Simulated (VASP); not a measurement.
# A VASP study of BaY (PW91): structure first, properties next, part 7 of 8

What structure does BaY take at this level, and what are its properties? The cell is invented: other elements were put on sites of a known structure type. It may not be a known or stable phase.

VASP 6.6.1, plane waves and PAW; the level of theory is named at each step.

Still holding for the runs below: The k-mesh is coarse for a metal.

So far. Step 8 (Band structure (PW91 + SOC)): There is no gap at this level. Step 9 (Zone-centre phonons (PW91)): The three acoustic modes lie within 0.2 cm⁻¹ of zero, and all others are real.

### 10. Volume scan with PW91

Level of this step: PW91; plane waves and PAW (Ba_sv, Y_sv); invented cell (VASP).

An equation of state needs energies on both sides of the minimum, all on one mesh and cutoff.

File INCAR:

```
SYSTEM = BaY
PREC = Accurate
ENCUT = 400
EDIFF = 1E-06
NELM = 100
ISMEAR = 1
SIGMA = 0.2
LREAL = .FALSE.
ALGO = Normal
GGA = 91
NBANDS = 27
LORBIT = 11
LWAVE = .FALSE.
LCHARG = .FALSE.
KPAR = 2
ISIF = 2
```

File POSCAR:

```
BaY
1.0
    5.3458109065      0.0000000000      0.0000000000
    0.0000000000      5.3458109065      0.0000000000
    0.0000000000      0.0000000000      5.6149847042
Ba Y
2 2
Direct
    0.5000000000      0.0000000000      0.4995906171
    0.0000000000      0.5000000000      0.5004093829
    0.0000000000      0.0000000000      0.0000000000
    0.5000000000      0.5000000000      0.0000000000
```

File KPOINTS:

```
Automatic mesh
0
Gamma
5 5 5
0 0 0
```

Potentials, in the order of the species: Ba_sv and Y_sv (PBE family, release 64).

Started as:

```
$ mpirun -np 2 vasp_std
```

What it wrote:

```text
[... set-up lines as in an earlier step ...]
 entering main loop
       N       E                     dE             d eps       ncg     rms          rms(c)
DAV:   1     0.246401388577E+03    0.24640E+03   -0.17384E+04   980   0.116E+03
DAV:   2    -0.180823230740E+00   -0.24658E+03   -0.24259E+03  1421   0.276E+02
DAV:   3    -0.163860334209E+02   -0.16205E+02   -0.15800E+02  1442   0.552E+01
DAV:   4    -0.172458277349E+02   -0.85979E+00   -0.85627E+00  1552   0.105E+01
DAV:   5    -0.172585941657E+02   -0.12766E-01   -0.12730E-01  1320   0.133E+00    0.220E+01
DAV:   6    -0.154097494103E+02    0.18488E+01   -0.91103E+00  1175   0.677E+00    0.157E+01
DAV:   7    -0.153959654078E+02    0.13784E-01   -0.11998E+00  1373   0.328E+00    0.753E+00
DAV:   8    -0.154100098294E+02   -0.14044E-01   -0.15104E-01  1431   0.169E+00    0.102E+00
DAV:   9    -0.154094261096E+02    0.58372E-03   -0.17054E-02  1248   0.461E-01    0.343E-01
DAV:  10    -0.154088320030E+02    0.59411E-03   -0.29393E-03  1282   0.262E-01    0.118E-01
DAV:  11    -0.154088123245E+02    0.19678E-04   -0.54324E-04  1288   0.957E-02    0.284E-02
DAV:  12    -0.154088130937E+02   -0.76925E-06   -0.24769E-05  1381   0.212E-02    0.173E-02
DAV:  13    -0.154088142236E+02   -0.11299E-05   -0.15512E-06   968   0.742E-03    0.856E-03
DAV:  14    -0.154088134328E+02    0.79076E-06   -0.22576E-06   885   0.721E-03
   1 F= -.15408813E+02 E0= -.15410218E+02  d E =0.421310E-02
```

Elapsed: 55 s, on 2 MPI ranks of AMD EPYC 7R43, shared host; peak memory 0.42 GiB; 1.7 min of CPU time.

Parts of OUTCAR (step 10):

```text
   ENCUT  =  400.0 eV  29.40 Ry    5.42 a.u.   8.72  8.72  9.16*2*pi/ulx,y,z

   NELECT =      42.0000    total number of electrons

 E-fermi :   2.7806

 k-point     1 :       0.0000    0.0000    0.0000
  band No.  band energies     occupation
    ...
     19       1.4512      2.00000
     20       1.6059      2.00000
     21       2.0674      2.00001
     22       2.0674      2.00001
     23       2.1672      2.00013
     24       4.4748     -0.00000
     25       4.5763     -0.00000
     26       4.5763     -0.00000
     27       5.2971     -0.00000

  Total        1.2357718      1.2357718      1.2640251      0.0000000     -0.0000000      0.0000000
  in kB       12.3388047     12.3388047     12.6209055      0.0000000     -0.0000000      0.0000000
  external PRESSURE =      12.4328383 kB  Pullay stress =       0.0000000 kB

 POSITION                                       TOTAL-FORCE (eV/Angst)
 -----------------------------------------------------------------------------------
      2.67291      0.00000      2.80519        -0.000000      0.000000      0.003523
      0.00000      2.67291      2.80979         0.000000      0.000000     -0.003523
      0.00000      0.00000      0.00000        -0.000000     -0.000000     -0.000000
      2.67291      2.67291      0.00000        -0.000000      0.000000     -0.000000
 -----------------------------------------------------------------------------------
    total drift:                                0.000000      0.000000      0.000000

  FREE ENERGIE OF THE ION-ELECTRON SYSTEM (eV)
  ---------------------------------------------------
  free  energy   TOTEN  =       -15.4088134328 eV

  energy  without entropy=      -15.4130265312  energy(sigma->0) =      -15.41021780

[... 5 parts as in an earlier step ...]

[... 11 further parts left out ...]
```

The scan keeps the cell's shape and the fractional positions fixed.

This step gave:

* SCF cycles: 14
* irreducible k-points: 18
* free energy (TOTEN): -15.41 eV
* energy at zero smearing: -15.41 eV
* Fermi energy: 2.781 eV
* pressure: 1.243 GPa

The pressure here is 1.24 GPa.

### 11. Volume scan with PW91 (run 2)

INCAR is that of step 10.

File POSCAR:

```
BaY
1.0
    5.3834587026      0.0000000000      0.0000000000
    0.0000000000      5.3834587026      0.0000000000
    0.0000000000      0.0000000000      5.6545281528
Ba Y
2 2
Direct
    0.5000000000      0.0000000000      0.4995906171
    0.0000000000      0.5000000000      0.5004093829
    0.0000000000      0.0000000000      0.0000000000
    0.5000000000      0.5000000000      0.0000000000
```

KPOINTS is that of step 10.

Started as:

```
$ mpirun -np 2 vasp_std
```

What it wrote:

```text
[... set-up lines as in an earlier step ...]
 entering main loop
       N       E                     dE             d eps       ncg     rms          rms(c)
DAV:   1     0.246645646738E+03    0.24665E+03   -0.17383E+04   972   0.115E+03
DAV:   2     0.562263679968E+00   -0.24608E+03   -0.24215E+03  1422   0.272E+02
DAV:   3    -0.164131798380E+02   -0.16975E+02   -0.16562E+02  1445   0.564E+01
DAV:   4    -0.172825512235E+02   -0.86937E+00   -0.86187E+00  1512   0.106E+01
DAV:   5    -0.172989526752E+02   -0.16401E-01   -0.16349E-01  1344   0.144E+00    0.216E+01
DAV:   6    -0.154314521569E+02    0.18675E+01   -0.89243E+00  1199   0.671E+00    0.155E+01
DAV:   7    -0.154186235423E+02    0.12829E-01   -0.11844E+00  1416   0.322E+00    0.751E+00
DAV:   8    -0.154320826064E+02   -0.13459E-01   -0.14927E-01  1369   0.167E+00    0.103E+00
DAV:   9    -0.154314203933E+02    0.66221E-03   -0.19344E-02  1288   0.464E-01    0.339E-01
DAV:  10    -0.154307547378E+02    0.66566E-03   -0.29986E-03  1209   0.256E-01    0.128E-01
DAV:  11    -0.154307385547E+02    0.16183E-04   -0.61552E-04  1312   0.103E-01    0.315E-02
DAV:  12    -0.154307387161E+02   -0.16136E-06   -0.30500E-05  1391   0.237E-02    0.178E-02
DAV:  13    -0.154307399499E+02   -0.12338E-05   -0.16445E-06   952   0.717E-03    0.981E-03
DAV:  14    -0.154307390288E+02    0.92106E-06   -0.29023E-06   914   0.775E-03
   1 F= -.15430739E+02 E0= -.15431636E+02  d E =0.268999E-02
```

The job ended after 57 s (2 MPI ranks; peak memory 0.43 GiB; 1.8 min of CPU time).

OUTCAR, selected parts (step 11):

```text
   ENCUT  =  400.0 eV  29.40 Ry    5.42 a.u.   8.78  8.78  9.22*2*pi/ulx,y,z

   NELECT =      42.0000    total number of electrons

 E-fermi :   2.6882

 k-point     1 :       0.0000    0.0000    0.0000
  band No.  band energies     occupation
    ...
     19       1.3886      2.00000
     20       1.5461      2.00000
     21       2.0066      2.00002
     22       2.0066      2.00002
     23       2.1023      2.00027
     24       4.3662     -0.00000
     25       4.4550     -0.00000
     26       4.4550     -0.00000
     27       5.0954     -0.00000

  Total        0.7968315      0.7968315      0.8209200      0.0000000      0.0000000      0.0000000
  in kB        7.7903674      7.7903674      8.0258725      0.0000000      0.0000000      0.0000000
  external PRESSURE =       7.8688691 kB  Pullay stress =       0.0000000 kB

 POSITION                                       TOTAL-FORCE (eV/Angst)
 -----------------------------------------------------------------------------------
      2.69173      0.00000      2.82495        -0.000000     -0.000000      0.003634
      0.00000      2.69173      2.82958         0.000000      0.000000     -0.003634
      0.00000      0.00000      0.00000        -0.000000     -0.000000      0.000000
      2.69173      2.69173      0.00000         0.000000      0.000000      0.000000
 -----------------------------------------------------------------------------------
    total drift:                                0.000000      0.000000      0.000000

  FREE ENERGIE OF THE ION-ELECTRON SYSTEM (eV)
  ---------------------------------------------------
  free  energy   TOTEN  =       -15.4307390288 eV

  energy  without entropy=      -15.4334290170  energy(sigma->0) =      -15.43163569

[... 5 parts as in an earlier step ...]

[... 11 further parts left out ...]
```

Numbers from this step:

| Property | Result |
| --- | --- |
| free energy (TOTEN) | -15.43 eV |
| energy at zero smearing | -15.43 eV |
| Fermi energy | 2.688 eV |
| pressure | 0.7869 GPa |

The pressure falls from 1.24 to 0.79 GPa.

The run ends at a pressure of 0.79 GPa, with forces up to 0.0036 eV/Å.

### 12. Volume scan with PW91 (run 3)

INCAR is that of step 11.

File POSCAR:

```
BaY
1.0
    5.4205871772      0.0000000000      0.0000000000
    0.0000000000      5.4205871772      0.0000000000
    0.0000000000      0.0000000000      5.6935261311
Ba Y
2 2
Direct
    0.5000000000      0.0000000000      0.4995906171
    0.0000000000      0.5000000000      0.5004093829
    0.0000000000      0.0000000000      0.0000000000
    0.5000000000      0.5000000000      0.0000000000
```

KPOINTS is that of step 11.

Started as:

```
$ mpirun -np 2 vasp_std
```

What it wrote:

```text
[... set-up lines as in an earlier step ...]
 entering main loop
       N       E                     dE             d eps       ncg     rms          rms(c)
DAV:   1     0.246943885318E+03    0.24694E+03   -0.17259E+04   972   0.115E+03
DAV:   2     0.607519408663E-01   -0.24688E+03   -0.24342E+03  1416   0.272E+02
DAV:   3    -0.164864906620E+02   -0.16547E+02   -0.16204E+02  1474   0.556E+01
DAV:   4    -0.173123308649E+02   -0.82584E+00   -0.81608E+00  1520   0.103E+01
[...]
DAV:  12    -0.154434068532E+02    0.16865E-06   -0.33080E-05  1383   0.246E-02    0.174E-02
DAV:  13    -0.154434081095E+02   -0.12563E-05   -0.15212E-06   968   0.686E-03    0.984E-03
DAV:  14    -0.154434071375E+02    0.97199E-06   -0.30743E-06   927   0.796E-03
   1 F= -.15443407E+02 E0= -.15443968E+02  d E =0.168372E-02
```

It took 56 s on 2 MPI ranks; peak memory 0.42 GiB; 1.8 min of CPU time.

From OUTCAR (step 12):

```text
  Total        0.3813911      0.3813911      0.4001877      0.0000000      0.0000000     -0.0000000
  in kB        3.6526423      3.6526423      3.8326601      0.0000000      0.0000000     -0.0000000
  external PRESSURE =       3.7126483 kB  Pullay stress =       0.0000000 kB

 POSITION                                       TOTAL-FORCE (eV/Angst)
 -----------------------------------------------------------------------------------
      2.71029      0.00000      2.84443         0.000000      0.000000      0.003736
      0.00000      2.71029      2.84909        -0.000000      0.000000     -0.003736
      0.00000      0.00000      0.00000        -0.000000      0.000000      0.000000
      2.71029      2.71029      0.00000        -0.000000     -0.000000      0.000000
 -----------------------------------------------------------------------------------
    total drift:                                0.000000      0.000000      0.000000

  FREE ENERGIE OF THE ION-ELECTRON SYSTEM (eV)
  ---------------------------------------------------
  free  energy   TOTEN  =       -15.4434071375 eV

  energy  without entropy=      -15.4450908591  energy(sigma->0) =      -15.44396838

[... 1 part as in an earlier step ...]

[... 2 further parts left out ...]
[key lines of the parts left out:]
E-fermi :   2.5988
```

The pressure falls from 0.79 to 0.37 GPa.

The run ends at a pressure of 0.37 GPa, with forces up to 0.0037 eV/Å.

### 13. Volume scan with PW91 (run 4)

INCAR is that of step 12.

File POSCAR:

```
BaY
1.0
    5.4572138773      0.0000000000      0.0000000000
    0.0000000000      5.4572138773      0.0000000000
    0.0000000000      0.0000000000      5.7319970692
Ba Y
2 2
Direct
    0.5000000000      0.0000000000      0.4995906171
    0.0000000000      0.5000000000      0.5004093829
    0.0000000000      0.0000000000      0.0000000000
    0.5000000000      0.5000000000      0.0000000000
```

KPOINTS is that of step 12.

Started as:

```
$ mpirun -np 2 vasp_std
```

What it wrote:

```text
[... set-up lines as in an earlier step ...]
 entering main loop
       N       E                     dE             d eps       ncg     rms          rms(c)
[... 15 cycles as in an earlier step ...]
   1 F= -.15447566E+02 E0= -.15447923E+02  d E =0.106988E-02
```

It took 48 s on 2 MPI ranks; peak memory 0.43 GiB.

Parts of OUTCAR (step 13):

```text
[... 6 parts as in an earlier step ...]

[... 1 further part left out ...]
[key lines of the parts left out:]
E-fermi :   2.5123
```

The pressure falls from 0.37 to -0.01 GPa.

The run ends at a pressure of -0.01 GPa, with forces up to 0.0038 eV/Å.

### 14. Volume scan with PW91 (run 5)

INCAR is that of step 13.

File POSCAR:

```
BaY
1.0
    5.4933554198      0.0000000000      0.0000000000
    0.0000000000      5.4933554198      0.0000000000
    0.0000000000      0.0000000000      5.7699584210
Ba Y
2 2
Direct
    0.5000000000      0.0000000000      0.4995906171
    0.0000000000      0.5000000000      0.5004093829
    0.0000000000      0.0000000000      0.0000000000
    0.5000000000      0.5000000000      0.0000000000
```

KPOINTS is that of step 13.

Started as:

```
$ mpirun -np 2 vasp_std
```

What it wrote:

```text
[... set-up lines as in an earlier step ...]
 entering main loop
       N       E                     dE             d eps       ncg     rms          rms(c)
DAV:   1     0.248746647135E+03    0.24875E+03   -0.16990E+04   972   0.113E+03
DAV:   2     0.210130758518E+01   -0.24665E+03   -0.24251E+03  1400   0.275E+02
DAV:   3    -0.162887110486E+02   -0.18390E+02   -0.17905E+02  1445   0.574E+01
DAV:   4    -0.173319018242E+02   -0.10432E+01   -0.10327E+01  1512   0.112E+01
[...]
DAV:  13    -0.154438919643E+02   -0.15363E-05   -0.21524E-06  1005   0.675E-03    0.113E-02
DAV:  14    -0.154438908786E+02    0.10857E-05   -0.34459E-06   946   0.818E-03    0.247E-03
DAV:  15    -0.154438905834E+02    0.29524E-06   -0.35777E-07   648   0.364E-03
   1 F= -.15443891E+02 E0= -.15444125E+02  d E =0.702916E-03
```

Elapsed: 47 s, on 2 MPI ranks; peak memory 0.43 GiB.

OUTCAR, selected parts (step 14):

```text
  Total       -0.3921290     -0.3921290     -0.3906492      0.0000000      0.0000000      0.0000000
  in kB       -3.6082073     -3.6082073     -3.5945904      0.0000000      0.0000000      0.0000000
  external PRESSURE =      -3.6036684 kB  Pullay stress =       0.0000000 kB

 POSITION                                       TOTAL-FORCE (eV/Angst)
 -----------------------------------------------------------------------------------
      2.74668      0.00000      2.88262         0.000000      0.000000      0.003857
      0.00000      2.74668      2.88734         0.000000     -0.000000     -0.003857
      0.00000      0.00000      0.00000         0.000000     -0.000000      0.000000
      2.74668      2.74668      0.00000         0.000000      0.000000      0.000000
 -----------------------------------------------------------------------------------
    total drift:                                0.000000      0.000000      0.000000

  FREE ENERGIE OF THE ION-ELECTRON SYSTEM (eV)
  ---------------------------------------------------
  free  energy   TOTEN  =       -15.4438905834 eV

  energy  without entropy=      -15.4445934996  energy(sigma->0) =      -15.44412489

[... 1 part as in an earlier step ...]

[... 2 further parts left out ...]
[key lines of the parts left out:]
E-fermi :   2.4286
```

The pressure falls from -0.01 to -0.36 GPa.

The run ends at a pressure of -0.36 GPa, with forces up to 0.0039 eV/Å.

### 15. Volume scan with PW91 (run 6)

INCAR is that of step 14.

File POSCAR:

```
BaY
1.0
    5.5290275584      0.0000000000      0.0000000000
    0.0000000000      5.5290275584      0.0000000000
    0.0000000000      0.0000000000      5.8074267333
Ba Y
2 2
Direct
    0.5000000000      0.0000000000      0.4995906171
    0.0000000000      0.5000000000      0.5004093829
    0.0000000000      0.0000000000      0.0000000000
    0.5000000000      0.5000000000      0.0000000000
```

KPOINTS is that of step 14.

Started as:

```
$ mpirun -np 2 vasp_std
```

What it wrote:

```text
[... set-up lines as in an earlier step ...]
 entering main loop
       N       E                     dE             d eps       ncg     rms          rms(c)
DAV:   1     0.243395534377E+03    0.24340E+03   -0.16912E+04   980   0.113E+03
DAV:   2     0.378622683140E+00   -0.24302E+03   -0.23952E+03  1402   0.269E+02
DAV:   3    -0.164371652950E+02   -0.16816E+02   -0.16405E+02  1477   0.562E+01
DAV:   4    -0.173416352591E+02   -0.90447E+00   -0.89982E+00  1501   0.107E+01
[...]
DAV:  13    -0.154329928815E+02   -0.13447E-05   -0.26843E-06  1008   0.912E-03    0.124E-02
DAV:  14    -0.154329916990E+02    0.11825E-05   -0.32242E-06   989   0.913E-03    0.188E-03
DAV:  15    -0.154329914670E+02    0.23205E-06   -0.30369E-07   639   0.296E-03
   1 F= -.15432991E+02 E0= -.15433141E+02  d E =0.449644E-03
```

It took 61 s on 2 MPI ranks; peak memory 0.43 GiB; 1.9 min of CPU time.

From OUTCAR (step 15):

```text
  Total       -0.7582101     -0.7582101     -0.7669202      0.0000000     -0.0000000      0.0000000
  in kB       -6.8425649     -6.8425649     -6.9211696      0.0000000     -0.0000000      0.0000000
  external PRESSURE =      -6.8687664 kB  Pullay stress =       0.0000000 kB

 POSITION                                       TOTAL-FORCE (eV/Angst)
 -----------------------------------------------------------------------------------
      2.76451      0.00000      2.90134         0.000000      0.000000      0.003928
      0.00000      2.76451      2.90609        -0.000000     -0.000000     -0.003928
      0.00000      0.00000      0.00000        -0.000000      0.000000      0.000000
      2.76451      2.76451      0.00000         0.000000     -0.000000      0.000000
 -----------------------------------------------------------------------------------
    total drift:                                0.000000      0.000000      0.000000

  FREE ENERGIE OF THE ION-ELECTRON SYSTEM (eV)
  ---------------------------------------------------
  free  energy   TOTEN  =       -15.4329914670 eV

  energy  without entropy=      -15.4334411106  energy(sigma->0) =      -15.43314135

[... 1 part as in an earlier step ...]

[... 2 further parts left out ...]
[key lines of the parts left out:]
E-fermi :   2.3478
```

The pressure falls from -0.36 to -0.69 GPa.

The run ends at a pressure of -0.69 GPa, with forces up to 0.0039 eV/Å.

### 16. Volume scan with PW91 (run 7)

A prediction first. A parabola through the 6 pressures of evenly scaled cells so far, P = -0.01 -18.4 t +30 t² GPa with t = ln(V/V₁) and V₁ the volume at scale 1, gives -0.98 GPa at t = +0.0583.

INCAR is that of step 15.

File POSCAR:

```
BaY
1.0
    5.5642452440      0.0000000000      0.0000000000
    0.0000000000      5.5642452440      0.0000000000
    0.0000000000      0.0000000000      5.8444177098
Ba Y
2 2
Direct
    0.5000000000      0.0000000000      0.4995906171
    0.0000000000      0.5000000000      0.5004093829
    0.0000000000      0.0000000000      0.0000000000
    0.5000000000      0.5000000000      0.0000000000
```

KPOINTS is that of step 15.

Started as:

```
$ mpirun -np 2 vasp_std
```

What it wrote:

```text
[... set-up lines as in an earlier step ...]
 entering main loop
       N       E                     dE             d eps       ncg     rms          rms(c)
DAV:   1     0.246516054655E+03    0.24652E+03   -0.17030E+04   972   0.114E+03
DAV:   2     0.145409521767E+01   -0.24506E+03   -0.24154E+03  1379   0.274E+02
DAV:   3    -0.163183659689E+02   -0.17772E+02   -0.17277E+02  1485   0.574E+01
DAV:   4    -0.173376215286E+02   -0.10193E+01   -0.10115E+01  1536   0.116E+01
[...]
DAV:  13    -0.154153917375E+02   -0.15706E-05   -0.27075E-06   994   0.781E-03    0.121E-02
DAV:  14    -0.154153907002E+02    0.10373E-05   -0.30602E-06   935   0.815E-03    0.341E-03
DAV:  15    -0.154153902819E+02    0.41828E-06   -0.51506E-07   663   0.431E-03
   1 F= -.15415390E+02 E0= -.15415459E+02  d E =0.204775E-03
```

The job ended after 65 s (2 MPI ranks; peak memory 0.45 GiB).

Parts of OUTCAR (step 16):

```text
  Total       -1.1092074     -1.1092074     -1.1310491      0.0000000      0.0000000      0.0000000
  in kB       -9.8213130     -9.8213130    -10.0147072      0.0000000      0.0000000      0.0000000
  external PRESSURE =      -9.8857777 kB  Pullay stress =       0.0000000 kB

 POSITION                                       TOTAL-FORCE (eV/Angst)
 -----------------------------------------------------------------------------------
      2.78212      0.00000      2.91982         0.000000      0.000000      0.003985
      0.00000      2.78212      2.92460         0.000000     -0.000000     -0.003985
      0.00000      0.00000      0.00000         0.000000     -0.000000      0.000000
      2.78212      2.78212      0.00000        -0.000000      0.000000      0.000000
 -----------------------------------------------------------------------------------
    total drift:                                0.000000      0.000000      0.000000

  FREE ENERGIE OF THE ION-ELECTRON SYSTEM (eV)
  ---------------------------------------------------
  free  energy   TOTEN  =       -15.4153902819 eV

  energy  without entropy=      -15.4155950571  energy(sigma->0) =      -15.41545854

[... 1 part as in an earlier step ...]

[... 2 further parts left out ...]
[key lines of the parts left out:]
E-fermi :   2.2697
```

The pressure falls from -0.69 to -0.99 GPa. The parabola predicted -0.98 GPa, +0.01 GPa off.

(Continued in part 8 of 8.)

[Lines on the potential files, build, host, timing and source positions are cut from VASP's logs without a mark.]

[Logs are printed without paths, hosts, clocks, repeated set-up lines and the standing remarks that a program may print on its own settings, such as how far it seeks lower states.]

[Hosts, paths, dates, database ids (printed as entryN), source tags and the programs' standing remarks are cut or masked in the printed files.]

[A measured line is paired with the nearest computed mode of its activity, which favours agreement.]

[In band tables of VASP the shares of atoms and orbitals are scaled to a sum of 1 inside the atoms' spheres.]
